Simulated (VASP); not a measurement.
Level of theory: PBE GGA, VASP's PBE PAW potentials (set 64) (plane waves; VASP).

Input for VASP

INCAR:
```
# general
SYSTEM  = Ga8As3Sb5
PREC    = Accurate
ENCUT   = 400   # plane-wave cut-off (eV)
LREAL   = Auto   # projection in real space or not
LASPH   = T   # aspherical one-centre terms

# electronic loop
EDIFF   = 1E-6   # SCF stop (eV)
NELM    = 100
ALGO    = Normal   # blocked Davidson
LMAXMIX = 4   # l cut-off of mixed one-centre charges

# smearing
ISMEAR  = 1   # Methfessel-Paxton
SIGMA   = 0.1   # width (eV)

# functional
GGA     = PE

# ions
IBRION  = 2   # conjugate gradients
NSW     = 60   # most ionic steps
ISIF    = 3   # ions, shape and volume
EDIFFG  = -0.02   # ionic stop

# output
LWAVE   = F
LCHARG  = F
```

### KPOINTS
```
Automatic mesh
0
Gamma
4 4 4
0 0 0
```

File POSCAR:
```
Ga8As3Sb5
1.0
 -0.0010151020   6.0449199164   6.0449199164
  6.0439048144   0.0000000000   6.0439048144
  6.0439048144   6.0439048144   0.0000000000
Ga Sb As
8 5 3
direct
  0.9994765854   0.0001744715   0.0001744715
  0.9854479964   0.0042602213   0.5051458912
  0.9854479964   0.5051458912   0.0042602213
  0.9854479964   0.5051458912   0.5051458912
  0.5098759211   0.9907094236   0.9907094236
  0.5098759211   0.9907094236   0.5087052317
  0.5098759211   0.5087052317   0.9907094236
  0.5130491401   0.4956502866   0.4956502866
  0.1249219351   0.1251279402   0.1251279402
  0.1249219351   0.1251279402   0.6248221845
  0.1249219351   0.6248221845   0.1251279402
  0.1244202919   0.6251932360   0.6251932360
  0.6249010644   0.1250329785   0.1250329785
  0.6258051202   0.1239015085   0.6251466857
  0.6258051202   0.6251466857   0.1239015085
  0.6258051202   0.6251466857   0.6251466857
```

POTCAR, in this order: Ga_d Sb As (PBE.64 set). Program: vasp_std.

Output

OSZICAR:
```
       N       E                     dE             d eps       ncg     rms          rms(c)
DAV:   1     0.127273348359E+04    0.12727E+04   -0.53133E+04  2356   0.186E+03
DAV:   2     0.164608776350E+03   -0.11081E+04   -0.10755E+04  2508   0.526E+02
DAV:   3    -0.411480218994E+02   -0.20576E+03   -0.19134E+03  2552   0.170E+02
DAV:   4    -0.610472657825E+02   -0.19899E+02   -0.19403E+02  2778   0.518E+01
DAV:   5    -0.618312595328E+02   -0.78399E+00   -0.77800E+00  2930   0.106E+01    0.859E+00
DAV:   6    -0.612358534823E+02    0.59541E+00   -0.13449E+00  3136   0.867E+00    0.508E+00
DAV:   7    -0.611541808020E+02    0.81673E-01   -0.84227E-01  2546   0.369E+00    0.113E+00
DAV:   8    -0.611561333417E+02   -0.19525E-02   -0.16519E-01  2724   0.291E+00    0.248E-01
DAV:   9    -0.611599338282E+02   -0.38005E-02   -0.27926E-02  2708   0.104E+00    0.132E-01
DAV:  10    -0.611608604180E+02   -0.92659E-03   -0.30906E-03  3218   0.261E-01    0.978E-02
DAV:  11    -0.611616343407E+02   -0.77392E-03   -0.12485E-03  2456   0.103E-01    0.207E-02
DAV:  12    -0.611616797113E+02   -0.45371E-04   -0.15745E-04  2682   0.531E-02    0.177E-02
DAV:  13    -0.611616878078E+02   -0.80965E-05   -0.30672E-05  2416   0.187E-02    0.785E-03
DAV:  14    -0.611616925645E+02   -0.47567E-05   -0.90622E-06  2082   0.111E-02    0.247E-03
DAV:  15    -0.611616935033E+02   -0.93882E-06   -0.12267E-06  1584   0.505E-03
   1 F= -.61161694E+02 E0= -.61161709E+02  d E =-.611617E+02
       N       E                     dE             d eps       ncg     rms          rms(c)
DAV:   1    -0.611630204570E+02   -0.13279E-02   -0.47465E-02  2648   0.122E+00    0.212E-01
DAV:   2    -0.611623141561E+02    0.70630E-03   -0.60722E-03  2456   0.605E-01    0.929E-02
DAV:   3    -0.611621030882E+02    0.21107E-03   -0.65389E-04  3152   0.133E-01    0.259E-02
DAV:   4    -0.611620776903E+02    0.25398E-04   -0.13335E-04  2676   0.715E-02    0.681E-03
DAV:   5    -0.611620775422E+02    0.14811E-06   -0.18322E-05  2748   0.319E-02    0.323E-03
DAV:   6    -0.611620778790E+02   -0.33676E-06   -0.41490E-06  1940   0.123E-02
   2 F= -.61162078E+02 E0= -.61162094E+02  d E =-.384376E-03
       N       E                     dE             d eps       ncg     rms          rms(c)
DAV:   1    -0.611621719339E+02   -0.94392E-04   -0.30670E-03  2650   0.311E-01    0.536E-02
DAV:   2    -0.611621270367E+02    0.44897E-04   -0.39130E-04  2488   0.154E-01    0.234E-02
DAV:   3    -0.611621144764E+02    0.12560E-04   -0.42665E-05  3356   0.331E-02    0.680E-03
DAV:   4    -0.611621135862E+02    0.89022E-06   -0.68293E-06  2212   0.144E-02
   3 F= -.61162114E+02 E0= -.61162130E+02  d E =-.420083E-03
```

OUTCAR:
```
------------------------ aborting loop because EDIFF is reached ----------------------------------------
  FORCE on cell =-STRESS in cart. coord.  units (eV):
  Direction    XX          YY          ZZ          XY          YZ          ZX
  --------------------------------------------------------------------------------------
  Total        0.0744208      0.0744208      0.0744208     -0.0091552      0.0091552     -0.0091552
  in kB        0.2703193      0.2703193      0.2703193     -0.0332545      0.0332545     -0.0332545
  external PRESSURE =       0.2703193 kB  Pullay stress =       0.0000000 kB
  volume of cell :      441.09
      direct lattice vectors                 reciprocal lattice vectors
    -0.001001250  6.042294282  6.042294282    -0.082743169  0.082743169  0.082743169
     6.041293031  0.000000000  6.041293031     0.082756882 -0.082756882  0.082770596
     6.041293031  6.041293031 -0.000000000     0.082756882  0.082770596 -0.082756882
 POSITION                                       TOTAL-FORCE (eV/Angst)
 -----------------------------------------------------------------------------------
      0.00143      6.03986      6.03986        -0.002879      0.002879      0.002879
      3.07597      9.00662      5.97995         0.001228     -0.001228     -0.004390
      3.07597      5.97995      9.00662         0.001228     -0.004390     -0.001228
      6.10263      9.00662      9.00662         0.004390     -0.001228     -0.001228
     11.97079      9.06641      9.06641         0.004247      0.002807      0.002807
      9.05747      6.15309      9.06641        -0.002807     -0.004247      0.002807
      9.05747      9.06641      6.15309        -0.002807      0.002807     -0.004247
      5.98951      6.09307      6.09307         0.011317     -0.011317     -0.011317
      1.51248      1.51242      1.51242        -0.003959      0.013558      0.013558
      4.52887      4.52881      1.51242        -0.013558      0.003959      0.013558
      4.52887      1.51242      4.52881        -0.013558      0.013558      0.003959
      7.55331      4.52927      4.52927        -0.000459      0.000459      0.000459
      1.51083      4.53046      4.53046         0.002294     -0.002294     -0.002294
      4.52524      7.55734      4.52960         0.006840     -0.006840     -0.001642
      4.52524      4.52960      7.55734         0.006840     -0.001642     -0.006840
      7.55298      7.55734      7.55734         0.001642     -0.006840     -0.006840
 -----------------------------------------------------------------------------------
    total drift:                                0.017841     -0.017764     -0.017764
  FREE ENERGIE OF THE ION-ELECTRON SYSTEM (eV)
  ---------------------------------------------------
  free  energy   TOTEN  =       -61.1621135862 eV

  energy  without entropy=      -61.1621624182  energy(sigma->0) =      -61.16212986

 reached required accuracy - stopping structural energy minimisation
```
(Selected blocks of OUTCAR.)

### CONTCAR
```
Ga8As3Sb5
   1.00000000000000
    -0.0010012503581976    6.0422942815499798    6.0422942815499798
     6.0412930311917838    0.0000000000000000    6.0412930311917838
     6.0412930311917838    6.0412930311917838   -0.0000000000000000
  Ga              Sb              As
     8     5     3
Direct
     0.9993955748892136    0.0002014750035972    0.0002014750035972
     0.9855205227456723    0.0041625167934052    0.5051584802804622
     0.9855205227456723    0.5051584802804622    0.0041625167934052
     0.9855205227456723    0.5051584802804622    0.5051584802804622
     0.5098660251609877    0.9907896284886456    0.9907896284886456
     0.5098660251609877    0.9907896284886456    0.5085547178617211
     0.5098660251609877    0.5085547178617211    0.9907896284886456
     0.5127293649268443    0.4957568783243823    0.4957568783243823
     0.1251371562562895    0.1251892076341140    0.1251892076341140
     0.1251371562562895    0.1251892076341140    0.6244844284754825
     0.1251371562562895    0.6244844284754825    0.1251892076341140
     0.1245475236279609    0.6251508254240148    0.6251508254240148
     0.6247193174859705    0.1250935608046783    0.1250935608046783
     0.6256790355937124    0.1239911451286790    0.6251649096888051
     0.6256790355937124    0.6251649096888051    0.1239911451286790
     0.6256790355937124    0.6251649096888051    0.6251649096888051
```
